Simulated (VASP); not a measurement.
Data:

```
BeO
1.0
    1.34756    -2.33403     0.00000
    1.34756     2.33403     0.00000
    0.00000     0.00000     4.37509
Be O
2 2
Direct
  0.66667   0.33333   0.50006
  0.33333   0.66667   0.00006
  0.66667   0.33333   0.87794
  0.34261   0.67594   0.37794
```

These are PBEsol GGA, VASP's PBE PAW potentials (set 64) (plane waves; VASP) values and carry that method's errors. Run with 600 eV cut-off, 10×10×6 Γ-centred mesh, Gaussian smearing of 0.050 eV, potentials Be O.

**Question.** Give the force on each atom (eV/Å).

**Answer.** 
```csv
atom,Fx,Fy,Fz
Be1,0.240,0.013,0.013
Be2,0.043,0.000,0.005
O3,0.027,0.001,-0.004
O4,-0.310,-0.014,-0.013
```

**Question.** Give the stress tensor in GPa (positive for a compressed cell).

**Answer.** 
```
 0.00   0.83   0.36
 0.83  -0.05   0.03
 0.36   0.03   0.02
```
The pressure is its mean diagonal, -0.01 GPa.

The compound is BeO in the wurtzite structure. This cell was strained or had an atom moved on purpose.
